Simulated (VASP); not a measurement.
## A VASP 6.6.1 single-point calculation on BeTe

INCAR

```
EDIFF = 1E-7
ISIF = 2
GGA = PE
NSW = 0
ENCUT = 45
NBANDS = 11
LASPH = .TRUE.
IBRION = -1
LCHARG = .FALSE.
SIGMA = 0.02
LREAL = .FALSE.
NELM = 72
PREC = Accurate
LWAVE = .FALSE.
ISMEAR = -1
```

KPOINTS

```
KPOINTS created by Atomic Simulation Environment
0
Gamma
8 8 8
0 0 0
```

POSCAR

```
Be Te
 1.0000000000000000
     0.0000000000000000    2.8286236223999999    2.8851960947999999
     2.8286236223999999    0.0000000000000000    2.8851960947999999
     2.8286236223999999    2.8286236223999999    0.0000000000000000
 Be  Te
   1   1
Cartesian
  0.0000000000000000  0.0000000000000000  0.0000000000000000
  1.4143118111999997  1.4143118111999997  1.4425980474000000
```

The recommended PBE PAW datasets give the neutral cell 8 valence electrons.

Command

```
mpirun -np 1 vasp_std
```

OSZICAR

```
N       E                     dE             d eps       ncg     rms          rms(c)
DAV:   1    -0.440156492633E+01   -0.44016E+01   -0.70074E+02  1534   0.790E+01
DAV:   2    -0.756546838649E+01   -0.31639E+01   -0.31293E+01  1493   0.231E+01
DAV:   3    -0.757855555204E+01   -0.13087E-01   -0.13087E-01  1442   0.129E+00
DAV:   4    -0.757855641421E+01   -0.86216E-06   -0.86207E-06  1425   0.110E-02
DAV:   5    -0.757855641424E+01   -0.38597E-10   -0.70525E-10  1149   0.843E-05    0.587E+01
DAV:   6    -0.753741965043E+01    0.41137E-01   -0.13254E-01  1424   0.122E+00    0.348E+01
DAV:   7    -0.752154935357E+01    0.15870E-01   -0.14247E-01  1468   0.132E+00    0.154E+00
DAV:   8    -0.751998650948E+01    0.15628E-02   -0.83844E-03  1397   0.309E-01    0.175E-01
DAV:   9    -0.752024643303E+01   -0.25992E-03   -0.87520E-05  1457   0.401E-02    0.434E-02
DAV:  10    -0.752036728379E+01   -0.12085E-03   -0.11737E-04  1394   0.433E-02    0.782E-03
DAV:  11    -0.752037467901E+01   -0.73952E-05   -0.35802E-06  1502   0.692E-03    0.126E-02
DAV:  12    -0.752037666886E+01   -0.19898E-05   -0.36651E-07  1403   0.236E-03    0.445E-04
DAV:  13    -0.752037733851E+01   -0.66965E-06   -0.34852E-09   913   0.217E-04    0.208E-04
DAV:  14    -0.752037750628E+01   -0.16777E-06   -0.57373E-10   664   0.943E-05    0.631E-05
DAV:  15    -0.752037749744E+01    0.88457E-08   -0.26807E-11   649   0.220E-05
   1 F= -.75203775E+01 E0= -.75203775E+01  d E =-.292868E-10
```

It converged. Results: gap between bands v and c on the k mesh 1.62 eV; least direct gap on the k mesh 2.66 eV; pressure -20.7 GPa. Band v is the last that the valence electrons fill when counted band by band, and c is the next.

**Question.** Find the fault in these files.

**Answer.** Cutoff far too low. On sound settings PBE gives a gap of 1.98 eV on its mesh and a pressure of -0.8 GPa for the intended cell. This run's energy (σ→0) differs from it by 50 meV an atom.

Timing: the VASP run behind this (2 atoms in its input) needed 2.9 s of wall time on one MPI rank of Intel Xeon Platinum 8488C. The host was shared with other jobs.
